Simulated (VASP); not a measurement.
Level of theory: PBE GGA, VASP's PBE PAW potentials (set 64) (plane waves; VASP 6.6.1).

VASP input:

**KPOINTS**
```
Automatic mesh
0
Gamma
6 6 6
0 0 0
```

**INCAR**
```
! general
SYSTEM  = ZnSiP2
PREC    = Accurate
ENCUT   = 300
LREAL   = F
LASPH   = T   ! aspherical one-centre terms

! electronic loop
EDIFF   = 1E-6
NELM    = 100   ! most electronic steps
ALGO    = Normal
LMAXMIX = 4   ! l cut-off of mixed one-centre charges

! smearing
ISMEAR  = 0   ! Gaussian
SIGMA   = 0.05

! functional
GGA     = PE

! ions
ISIF    = 2   ! forces and stress, cell fixed

! output
LWAVE   = F
LCHARG  = F
```

POSCAR:
```
ZnSiP2
10.75320
 -0.2586206897   0.2586206897   0.5000000000
  0.2586206897  -0.2586206897   0.5000000000
  0.2586206897   0.2586206897  -0.5000000000
Zn Si P
2 2 4
Cartesian
  0.0000000000   0.0000000000   0.0000000000
  0.0000000000   0.2586206897   0.2500000000
  0.0000000000   0.0000000000   0.5000000000
  0.2586206897   0.0000000000   0.2500000000
  0.1194827586   0.1293103448   0.6250000000
  0.1293103448  -0.1194827586   0.3750000000
  0.1391379310   0.1293103448   0.1250000000
  0.1293103448   0.3781034483  -0.1250000000
```

POTCAR, in this order: Zn Si P (PBE.64 set). Program: vasp_std.

Output of the run:

**OSZICAR**
```
       N       E                     dE             d eps       ncg     rms          rms(c)
DAV:   1     0.229611683908E+03    0.22961E+03   -0.16685E+04  1860   0.111E+03
DAV:   2    -0.177991738284E+02   -0.24741E+03   -0.24085E+03  2073   0.269E+02
DAV:   3    -0.376942132882E+02   -0.19895E+02   -0.19796E+02  2290   0.838E+01
DAV:   4    -0.381249310585E+02   -0.43072E+00   -0.43008E+00  2205   0.127E+01
DAV:   5    -0.381365422127E+02   -0.11611E-01   -0.11610E-01  2420   0.199E+00    0.105E+01
DAV:   6    -0.370341052585E+02    0.11024E+01   -0.32763E+00  2635   0.418E+01    0.714E+00
DAV:   7    -0.370028013065E+02    0.31304E-01   -0.23135E+00  2140   0.806E+00    0.303E+00
DAV:   8    -0.369905440897E+02    0.12257E-01   -0.64229E-02  2540   0.204E+00    0.120E+00
DAV:   9    -0.369898314442E+02    0.71265E-03   -0.24570E-02  2727   0.184E+00    0.201E-01
DAV:  10    -0.369898527741E+02   -0.21330E-04   -0.22003E-03  2478   0.711E-01    0.124E-01
DAV:  11    -0.369901533551E+02   -0.30058E-03   -0.85905E-04  2210   0.169E-01    0.538E-02
DAV:  12    -0.369901823131E+02   -0.28958E-04   -0.41594E-05  2231   0.473E-02    0.246E-02
DAV:  13    -0.369901970036E+02   -0.14691E-04   -0.36228E-05  2328   0.564E-02    0.712E-03
DAV:  14    -0.369901972604E+02   -0.25682E-06   -0.68061E-06  2224   0.384E-02
   1 F= -.36990197E+02 E0= -.36990197E+02  d E =-.106206E-11
```

**OUTCAR**
```
------------------------ aborting loop because EDIFF is reached ----------------------------------------
  FORCE on cell =-STRESS in cart. coord.  units (eV):
  Direction    XX          YY          ZZ          XY          YZ          ZX
  --------------------------------------------------------------------------------------
  Total       -5.6819749     -5.6819749     -5.2901128      0.0000000      0.0000000      0.0000000
  in kB      -54.7318583    -54.7318583    -50.9572309      0.0000000      0.0000000      0.0000000
  external PRESSURE =     -53.4736492 kB  Pullay stress =       0.0000000 kB
  volume of cell :      166.33
      direct lattice vectors                 reciprocal lattice vectors
    -2.781000000  2.781000000  5.376600000     0.000000000  0.179791442  0.092995573
     2.781000000 -2.781000000  5.376600000     0.179791442  0.000000000  0.092995573
     2.781000000  2.781000000 -5.376600000     0.179791442  0.179791442  0.000000000
 POSITION                                       TOTAL-FORCE (eV/Angst)
 -----------------------------------------------------------------------------------
      0.00000      0.00000      0.00000        -0.000000     -0.000000     -0.000000
      0.00000      2.78100      2.68830         0.000000     -0.000000      0.000000
      0.00000      0.00000      5.37660        -0.000000     -0.000000      0.000000
      2.78100      0.00000      2.68830        -0.000000     -0.000000      0.000000
      1.28482      1.39050      6.72075        -0.067370     -0.000000      0.000000
      1.39050     -1.28482      4.03245        -0.000000      0.067370     -0.000000
      1.49618      1.39050      1.34415         0.067370     -0.000000     -0.000000
      1.39050      4.06582     -1.34415        -0.000000     -0.067370      0.000000
 -----------------------------------------------------------------------------------
    total drift:                               -0.000065     -0.000065     -0.000059
  FREE ENERGIE OF THE ION-ELECTRON SYSTEM (eV)
  ---------------------------------------------------
  free  energy   TOTEN  =       -36.9901972604 eV

  energy  without entropy=      -36.9901972604  energy(sigma->0) =      -36.99019726
```
(Selected blocks of OUTCAR.)

At this cut-off the stress carries a Pulay error, which pulls relaxed volumes low.

The structure is a typed ZnSiP2 crystal. The cell was not relaxed at this level, and its volume differs by +9.3 % from the start's.
